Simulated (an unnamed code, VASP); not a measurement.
**AlN in two plane-wave programs**

Wanted: the spread between two codes on one cell, functional and k mesh. The cell is generated by rule, not measured, and may not be a known phase. The structure shown is the end of the unnamed-code relaxation below.

Program: the unnamed code. Level of theory: plane waves, with VASP 6.6.1 beside it; r2SCAN. Results are calculated unless marked as measured.

The structure was built from a prototype and need not be the compound's stable phase.

## 1. The starting structure

Symmetry: I-4m2, No. 119, tetragonal system. The conventional cell has a = 3.111 Å, b = 3.111 Å, c = 4.338 Å, α = 90.00°, β = 90.00°, γ = 90.00°. Nearest to Al lie 4 N at 1.90 Å. Nearest to N lie 4 Al at 1.90 Å. Farther neighbours and most contacts between anions are not listed.

## 2. The unnamed code: relaxation, r2SCAN

The unnamed code runs on its default PAW (the set named soft_2) files.

This run makes the geometry at which the two programs are then compared.

File input.yaml:

```yaml
crystal:
  lattice:
    - [3.111, 0.0, 0.0]
    - [0.0, 3.111, 0.0]
    - [0.0, 0.0, 4.4002671252]
  atoms:
    - { symbol: Al, position: [0.0, 0.0, 0.0] }
    - { symbol: "N", position: [0.5, 0.0, 0.25] }
    - { symbol: Al, position: [0.5, 0.5, 0.5] }
    - { symbol: "N", position: [0.0, 0.5, 0.75] }
kpoints:
  mp_grid: { grid: [8, 8, 6] }
scf:
  occupations: { method: fixed }
  max_iter: 120
hamiltonian:
  xc: r2scan
output: {}
relax:
  f_tol: 0.01
  max_steps: 40
  cell: { fix: [a, b, angles] }
```

The run is started by

```bash
dft run input.yaml --threads 4 --pin off --max-ram 10240MiB --backend cpu --events-out ev --progress --plain --runs-dir out
```

Numbers of over 12 decimals in the logs are rounded to 6 here.

The program printed:

```text
Engine: dft, x86_64-unknown-linux-gnu
Pseudopotentials: kind: paw
Pseudopotential: Al, paw, valence charge 3, recommended cutoff 500 eV (meta_gga), Al.paw
Pseudopotential: N, paw, valence charge 5, recommended cutoff 500 eV (meta_gga), N.paw
Functional definition: r2SCAN
  parameter k0 = 0.174
  parameter k1 = 0.065
  parameter a1 = 4.9479
  exchange = r2scan_x(k0 = k0, k1 = k1, a1 = a1)
  correlation = r2scan_c
Crystal: 4 atoms, lattice volume = 42.587 Å³
Basis set: ecut = 500 eV, 1061 PW (Γ), exchange–correlation on 96×96×144 points (64 copies of the dense FFT grid, shifted against one another)
Bands: 12, of which v1, the nominal top of the filled ones, is band 8 counted from 1 (7 counted from 0)
Symmetry: 16 space group operations
Space group: I-4m2 (ITA 119), of the structure as read, at distance tolerance 3.5e-5 Å
k-points: 60 of 384 (time reversal used)
Non-local potential: Al, projectors of the file, l = 0: 2, l = 1: 2, l = 2: 1
Non-local potential: N, projectors of the file, l = 0: 2, l = 1: 2, l = 2: 1
PAW form: soft (Blöchl's): semilocal exchange-correlation on the pseudo side does not see the compensation charge
PAW frozen core: Al, regenerated for the run's functional (the file was generated under x = pbe(κ = 0.804, μ = 0.219515), c = pbe(β = 0.066725))
PAW frozen core: N, regenerated for the run's functional (the file was generated under x = pbe(κ = 0.804, μ = 0.219515), c = pbe(β = 0.066725))
PAW one-centre angular grid: Al, 302 points (default); XC on 160 Gauss nodes
PAW one-centre angular grid: N, 302 points (default); XC on 160 Gauss nodes
Initial density: superposition of atomic densities (neutral atoms: chi_scale 0, normalization atom), corrected by the library's trained network
Initial wavefunctions: pseudopotential atomic-orbital guess
Functional: x = r2scan, c = r2scan; τ floored in thin density (d = 2e-4 eV/Å³)
SCF iter   1: F=—  HF=-1856.726755 eV  |F-HF|=—  |Δ(HF+E_count)|=         —  Δρ=6.91e-3  dr2=2.21e-2  dr2_τ=2.95e-1  ethr=1.77e-3  ⟨swp⟩=5.2  Hψ=4049  notcnv=0  defer=118
preconditioner: auto → none  [insulator: Δε(μ)=3.958 eV  Ē_g=14.107 eV  n_scr=6 (ndim 8)  ℏωp=22.8 eV  f_vac=0.000  ε∞_Penn≈3.6]
SCF iter   2: F=—  HF=-1856.863410 eV  |F-HF|=—  |Δ(HF+E_count)|=   1.37e-1  Δρ=4.58e-3  dr2=3.93e-3  dr2_τ=4.19e-4  ethr=1.38e-4  ⟨swp⟩=2.8  Hψ=1872  notcnv=0  defer=120
SCF iter   3: F=—  HF=-1856.862993 eV  |F-HF|=—  |Δ(HF+E_count)|=   4.18e-4  Δρ=1.07e-3  dr2=3.39e-4  dr2_τ=7.83e-5  ethr=2.46e-5  ⟨swp⟩=2.0  Hψ=840  notcnv=0  defer=120
SCF iter   4: F=—  HF=-1856.862940 eV  |F-HF|=—  |Δ(HF+E_count)|=   5.25e-5  Δρ=2.35e-4  dr2=2.63e-5  dr2_τ=1.45e-6  ethr=2.12e-6  ⟨swp⟩=2.2  Hψ=1222  notcnv=0  defer=120
SCF iter   5: F=—  HF=-1856.862934 eV  |F-HF|=—  |Δ(HF+E_count)|=   6.45e-6  Δρ=4.53e-5  dr2=1.01e-6  dr2_τ=1.01e-7  ethr=1.64e-7  ⟨swp⟩=2.0  Hψ=1133  notcnv=0  defer=5
SCF iter   6: F=—  HF=-1856.862934 eV  |F-HF|=—  |Δ(HF+E_count)|=   7.11e-8  Δρ=1.59e-5  dr2=1.29e-7  dr2_τ=2.25e-9  ethr=6.25e-10  ⟨swp⟩=4.0  Hψ=2400  notcnv=0
SCF iter   7: F=-1856.862934 eV  HF=-1856.862934 eV  |F-HF|=4.72e-9  |Δ(HF+E_count)|=   4.01e-9  Δρ=4.19e-6  dr2=9.10e-9  dr2_τ=2.19e-10  ethr=6.25e-10  ⟨swp⟩=4.0  Hψ=2193  notcnv=0
SCF 1 converged in 7 iterations: F = -1856.862934 eV  dr2 = 9.10e-9
  greatest PAW one-centre occupation: 0.793 electrons in one spin orbital (limit 2), on the N atom at site 3 (counted from 0), in its partial waves of l = 0
relax step   1: F+E_penalty+E_count = -1856.86293368 eV  Δ(F+E_penalty+E_count) = +0.000e0 eV  max|allowed force component| = 1.947e-16 eV/Å  Δτ_max = 0.0000 Å  P = -4.158 GPa  Ω = 42.587 Å³  fix = [a, b, alpha, beta, gamma]  reactions: a -4.150, b -4.150 GPa  (7 SCF iters, dr2 threshold 1.00e-7 eV, accepted)
[...]
relax step   2: F+E_penalty+E_count = -1856.86941221 eV  Δ(F+E_penalty+E_count) = -6.479e-3 eV  max|allowed force component| = 1.765e-16 eV/Å  Δτ_max = 0.0000 Å  P = -2.574 GPa  Ω = 42.245 Å³  energy of the carried Pulay correction = +8.224e-5 eV  fix = [a, b, alpha, beta, gamma]  reactions: a -2.953, b -2.953 GPa  (5 SCF iters, dr2 threshold 4.00e-7 eV, accepted)
[...]
relax step   3: F+E_penalty+E_count = -1856.87096205 eV  Δ(F+E_penalty+E_count) = -1.550e-3 eV  max|allowed force component| = 1.041e-16 eV/Å  Δτ_max = 0.0000 Å  P = -1.318 GPa  Ω = 41.982 Å³  energy of the carried Pulay correction = +1.460e-4 eV  fix = [a, b, alpha, beta, gamma]  reactions: a -1.981, b -1.981 GPa  (5 SCF iters, dr2 threshold 4.00e-7 eV, accepted)
[...]
relax step   4: F+E_penalty+E_count = -1856.87080371 eV  Δ(F+E_penalty+E_count) = +1.583e-4 eV  max|allowed force component| = 1.041e-16 eV/Å  Δτ_max = 0.0000 Å  P = -1.315 GPa  Ω = 41.982 Å³  fix = [a, b, alpha, beta, gamma]  reactions: a -1.978, b -1.978 GPa  stress off target by 1.13e-2 GPa on what of the cell is left free  SCF on the basis re-selected at this cell (its energy is not comparable with the rows above)  (4 SCF iters)
basis re-selected at this cell: Δ(F+E_penalty+E_count) = +1.583e-4 eV, ΔP = +0.004 GPa vs the last step (what re-selecting the basis moved, of the pressure what is left beyond the Pulay correction that the steps carried, after the strain that the cell walked since its last selection, with what the two solves' SCF thresholds leave and, on support functions, any second-order correction that the steps lacked; it is no measure of the basis error at this ecutwfc). The dense FFT grid was sized anew with the basis: this SCF ran on 24×24×32 points, the steps before it on 24×24×36, so part of this shift can come from that change (see relax.cell in the input reference). [rest of the remark cut]
SCF converged after 4 iterations
Free energy (F): -1856.870804 eV
Harris-Foulkes:  -1856.870804 eV  (|F-HF|=4.14e-11)
Internal energy: -1856.870804 eV  (E = F + TS)
E sigma→0 (E₀):  -1856.870804 eV
Fermi energy:    6.666637 eV
--- Per-component energies (eV) ---
  E_band       = 21.973450
  E_kinetic    = 320.344493
  E_local      = -448.214933  (includes V_loc(G=0)·N_el)
  E_nonlocal   = 108.494240
  E_hartree    = 156.751188
  E_xc         = -197.479295
  E_vxc        = -237.994419  (∫ρ·V_xc dr)
  E_paw        = -1204.841514  (= ΣΔE_a)
  E_vpaw       = -46.940247  (= ΣTr[D̂ρ^β])
  E_aug_tail   = 0.000037  (compensation charges beyond the density's cutoff)
  E_vtau       = 12.781893  (kinetic-family band-sum trace: ∫τ·v_τ [+ j·A + Jᵃ·Aᵃ] dr)
  E_ewald      = -591.745675
  E_core_change = -0.179345  (= ΣΔE_core)
  E_smearing   = -0.000000  (= −TS)
  E_closure    = 0.000000  (closes the sum)
  Σ components = -1856.870804   (vs F -1856.870804, Δ=0.00e0)
--- Forces (eV/Å), atoms counted from 1 ---
  atom   1  Al    -0.00000000     0.00000000     0.00000000
  atom   2  N      0.00000000    -0.00000000    -0.00000000
  atom   3  Al    -0.00000000     0.00000000     0.00000000
  atom   4  N      0.00000000    -0.00000000    -0.00000000
  max |Σ_I F_I| component: 2.64e-16 eV/Å
--- Stress (GPa, compression-positive) ---
       -1.977845       0.000000       0.000000
        0.000000      -1.977845      -0.000000
        0.000000      -0.000000       0.011286
  P = ⅓ Tr σ = -1.3148 GPa (-13.148 kbar)
--- Relaxed structure (3 steps of the walk, 3 accepted, 1 SCFs on fresh bases) ---
  F+E_penalty+E_count = -1856.87080371 eV   max|allowed force component| = 1.041e-16 eV/Å   (the final SCF, on the basis selected at the relaxed cell)
  cell:  # Å, volume = 41.9820 Å³
    - [3.111, 0, 0]
    - [0, 3.111, 0]
    - [0, 0, 4.337738]
  atoms:
    - { symbol: Al, position: [0, 0, 0] }
    - { symbol: N, position: [0.5, 0, 0.25] }
    - { symbol: Al, position: [0.5, 0.5, 0.5] }
    - { symbol: N, position: [0, 0.5, 0.75] }
```

Wall time 4.8 s (4 threads of Intel Xeon Platinum 8488C (Sapphire Rapids), shared host); peak memory 0.54 GiB.

## 3. VASP: single point, r2SCAN

The same cell, functional and mesh now go to VASP, with its own data sets.

Lines of VASP's logs that name or quote its potential files are left out.

File INCAR:

```
SYSTEM = AlN
PREC = Accurate
ENCUT = 660
EDIFF = 1E-06
NELM = 120
ISMEAR = 0
SIGMA = 0.01
LREAL = .FALSE.
ALGO = Normal
METAGGA = R2SCAN
LASPH = .TRUE.
NBANDS = 14
LORBIT = 11
LWAVE = .FALSE.
LCHARG = .FALSE.
ISIF = 2
GGA_COMPAT = .FALSE.
EFERMI = MIDGAP
LMIXTAU = .TRUE.
```

File POSCAR:

```
AlN
1.0
    3.1110000000      0.0000000000      0.0000000000
    0.0000000000      3.1110000000      0.0000000000
    0.0000000000      0.0000000000      4.3377378993
Al N
2 2
Direct
    0.0000000000      0.0000000000      0.0000000000
    0.5000000000      0.5000000000      0.5000000000
    0.5000000000      0.0000000000      0.2500000000
    0.0000000000      0.5000000000      0.7500000000
```

File KPOINTS:

```
Automatic mesh
0
Gamma
8 8 6
0 0 0
```

PAW data sets: Al and N (PBE family, release 64).

The run is started by

```bash
mpirun -np 1 vasp_std
```

The program printed:

```text
[banner, memory and clock lines left out]
running    1 mpi-ranks, on    1 nodes
 distrk:  each k-point on    1 cores,    1 groups
 distr:  one band on    1 cores,    1 groups

 POSCAR found type information on POSCAR AlN
 POSCAR found :  2 types and       4 ions
|                                                                             |
|               ----> ADVICE to this user running VASP <----                  |
|                                                                             |
|     You enforced a specific xc type in the INCAR file but a different       |
|     [... a line on the potential file left out ...]
|     I HOPE YOU KNOW WHAT YOU ARE DOING!                                     |
|                                                                             |

 LDA part: xc-table for (None), standard interpolation
 POSCAR, INCAR and KPOINTS ok, starting setup
 FFT: planning ... GRIDC
 FFT: planning ... GRID_SOFT
 FFT: planning ... GRID
 WAVECAR not read
 entering main loop
       N       E                     dE             d eps       ncg     rms          rms(c)
DAV:   1     0.456022470049E+02    0.45602E+02   -0.84365E+03  1680   0.124E+03
DAV:   2    -0.420292219167E+02   -0.87631E+02   -0.80351E+02  2238   0.253E+02
DAV:   3    -0.469674345946E+02   -0.49382E+01   -0.49170E+01  2352   0.643E+01
DAV:   4    -0.470087279262E+02   -0.41293E-01   -0.41287E-01  1854   0.667E+00
DAV:   5    -0.470092882109E+02   -0.56028E-03   -0.56026E-03  2364   0.768E-01    0.125E+01
DAV:   6    -0.385541618440E+02    0.84551E+01   -0.11354E+01  2010   0.267E+01    0.553E+00
DAV:   7    -0.379644786674E+02    0.58968E+00   -0.98871E-01  1758   0.920E+00    0.312E+00
DAV:   8    -0.398513628555E+02   -0.18869E+01   -0.91844E-01  2010   0.104E+01    0.210E+00
DAV:   9    -0.380799515570E+02    0.17714E+01   -0.74961E-01  1698   0.101E+01    0.598E-01
DAV:  10    -0.382832332543E+02   -0.20328E+00   -0.84601E-02  1878   0.295E+00    0.547E-01
DAV:  11    -0.383001515546E+02   -0.16918E-01   -0.41173E-03  2028   0.663E-01    0.480E-01
DAV:  12    -0.383318268966E+02   -0.31675E-01   -0.56621E-03  1794   0.706E-01    0.224E-01
DAV:  13    -0.383530340139E+02   -0.21207E-01   -0.18354E-02  1872   0.136E+00    0.170E-01
DAV:  14    -0.383522072836E+02    0.82673E-03   -0.26913E-04  2154   0.181E-01    0.195E-01
DAV:  15    -0.383520027561E+02    0.20453E-03   -0.10818E-05  2058   0.385E-02    0.177E-01
DAV:  16    -0.383536225708E+02   -0.16198E-02   -0.84325E-04  1746   0.346E-01    0.298E-02
DAV:  17    -0.383536062629E+02    0.16308E-04   -0.12923E-05  2202   0.386E-02    0.284E-02
DAV:  18    -0.383536362419E+02   -0.29979E-04   -0.12250E-05  1794   0.488E-02    0.112E-02
DAV:  19    -0.383536368530E+02   -0.61114E-06   -0.48709E-06  2262   0.211E-02
   1 F= -.38353637E+02 E0= -.38353637E+02  d E =0.000000E+00
```

OUTCAR, selected parts (step 3):

```text
ion  position               nearest neighbor table
   1  0.000  0.000  0.000-   3 1.90   4 1.90   4 1.90   3 1.90   2 3.09   2 3.09   2 3.09   2 3.09
                             2 3.09   2 3.09   2 3.09   2 3.09
   2  0.500  0.500  0.500-   3 1.90   4 1.90   3 1.90   4 1.90   1 3.09   1 3.09   1 3.09   1 3.09
                             1 3.09   1 3.09   1 3.09   1 3.09
   3  0.500  0.000  0.250-   1 1.90   2 1.90   2 1.90   1 1.90
   4  0.000  0.500  0.750-   1 1.90   2 1.90   1 1.90   2 1.90

  LATTYP: Found a simple tetragonal cell.
 ALAT       =     3.1110000000
 C/A-ratio  =     1.3943226934

 Subroutine GETGRP returns: Found  8 space group operations
 (whereof  8 operations were pure point group operations)

The static configuration has the point symmetry D_2d.

 Found     60 irreducible k-points:

   k-points           NKPTS =     60   k-points in BZ     NKDIM =     60   number of bands    NBANDS=     14

   dimension x,y,z NGX =    28 NGY =   28 NGZ =   36
   dimension x,y,z NGXF=    56 NGYF=   56 NGZF=   72

   ENCUT  =  660.0 eV  48.51 Ry    6.96 a.u.   6.52  6.52  9.09*2*pi/ulx,y,z

   NELECT =      16.0000    total number of electrons

 k-points in reciprocal lattice and weights: Automatic mesh
   0.00000000  0.00000000  0.00000000       0.003
   0.12500000  0.00000000  0.00000000       0.010
   0.25000000  0.00000000  0.00000000       0.010
   0.37500000  0.00000000  0.00000000       0.010
   0.50000000  0.00000000  0.00000000       0.005
   0.12500000  0.12500000  0.00000000       0.010
   0.25000000  0.12500000  0.00000000       0.021
   0.37500000  0.12500000  0.00000000       0.021
   0.50000000  0.12500000  0.00000000       0.010
[...]
0.50000000  0.37500000  0.50000000       0.010
   0.50000000  0.50000000  0.50000000       0.003

 average (electrostatic) potential at core
       1 -74.6280       2 -74.6280       3 -62.8518       4 -62.8518

 E-fermi :   7.5870

 k-point     1 :       0.0000    0.0000    0.0000
  band No.  band energies     occupation
    ...
      4       3.7466      2.00000
      5       3.7466      2.00000
      6       5.6047      2.00000
      7       5.6047      2.00000
      8       5.6635      2.00000
      9       9.5106      0.00000
     10      10.4457      0.00000
     11      14.9042      0.00000
     12      19.0552      0.00000
     13      19.0761      0.00000
    ...

 k-point     2 :       0.1250    0.0000    0.0000
  band No.  band energies     occupation
    ...
      4       3.0990      2.00000
      5       3.8554      2.00000
      6       4.8481      2.00000
      7       5.4907      2.00000
      8       5.5985      2.00000
      9      10.1290      0.00000
     10      11.1313      0.00000
     11      15.4515      0.00000
     12      18.7076      0.00000
     13      19.1901      0.00000
    ...

 k-point     3 :       0.2500    0.0000    0.0000
  band No.  band energies     occupation
    ...
      4       1.9802      2.00000
      5       3.4074      2.00000
      6       4.1593      2.00000
      7       4.9748      2.00000
      8       5.5455      2.00000
      9      11.3589      0.00000
     10      12.4239      0.00000
     11      16.4576      0.00000
     12      18.0419      0.00000
     13      18.5609      0.00000
    ...

  Total       -0.6119138     -0.6119138     -0.0883098      0.0000000      0.0000000      0.0000000
  in kB      -23.3527210    -23.3527210     -3.3702022      0.0000000      0.0000000      0.0000000
  external PRESSURE =     -16.6918814 kB  Pullay stress =       0.0000000 kB

  energy-cutoff  :      660.00
  volume of cell :       41.98
      direct lattice vectors                 reciprocal lattice vectors
     3.111000000  0.000000000  0.000000000     0.321440051  0.000000000  0.000000000
     0.000000000  3.111000000  0.000000000     0.000000000  0.321440051  0.000000000
     0.000000000  0.000000000  4.337737899     0.000000000  0.000000000  0.230534906

 POSITION                                       TOTAL-FORCE (eV/Angst)
 -----------------------------------------------------------------------------------
      0.00000      0.00000      0.00000        -0.000000     -0.000000      0.000000
      1.55550      1.55550      2.16887         0.000000     -0.000000      0.000000
      1.55550      0.00000      1.08443         0.000000      0.000000      0.000000
      0.00000      1.55550      3.25330        -0.000000      0.000000     -0.000000
 -----------------------------------------------------------------------------------
    total drift:                                0.000000     -0.000000      0.000000

  FREE ENERGIE OF THE ION-ELECTRON SYSTEM (eV)
  ---------------------------------------------------
  free  energy   TOTEN  =       -38.3536368530 eV

  energy  without entropy=      -38.3536368530  energy(sigma->0) =      -38.35363685

 total charge
# of ion       s       p       d       tot
------------------------------------------
    1        0.368   0.450   0.000   0.818
    2        0.368   0.450   0.000   0.818
    3        1.227   2.656   0.000   3.883
    4        1.227   2.656   0.000   3.883
--------------------------------------------------
tot          3.190   6.212   0.000   9.402

[... 3 further parts left out ...]
```

The run ends at a pressure of -1.67 GPa.

## 4. Differences

Known differences besides the potentials themselves: VASP keeps PBE cores, the unnamed code makes them for the functional; fixed occupations in the unnamed code, narrow Gaussian smearing in VASP; the cutoff is 500 eV in the unnamed code and 660 eV in VASP; the unnamed code's pressure holds a Pulay correction, VASP's none. Total energies have different zeros and are not compared.

Compared:

```csv
quantity,unnamed code,VASP,difference
pressure (GPa),-1.31,-1.67,+0.35
gap on the k mesh (eV),3.854,3.847,+0.007
```

A gap on the mesh is an upper bound, since the band edges may lie between its points.

## 5. Outcome

* difference in gap on the k mesh (single point, r2SCAN): 0.0071 eV

**Reading.** The difference in gap on the k mesh is 0.0071 eV (single point, r2SCAN), within the 0.08 eV picked in this series as the mark of a large difference. How closely two codes agree says nothing of how well the functional describes the real material.

[Lines on the potential files, build, host, timing and source positions are cut from VASP's logs without a mark.]

[Logs are printed without paths, hosts, clocks, repeated set-up lines and the standing remarks that a program may print on its own settings, such as how far it seeks lower states.]

[Hosts, paths, dates, database ids (printed as entryN), source tags and the programs' standing remarks are cut or masked in the printed files.]

[VASP runs that did not converge can be left out without a line of their own.]
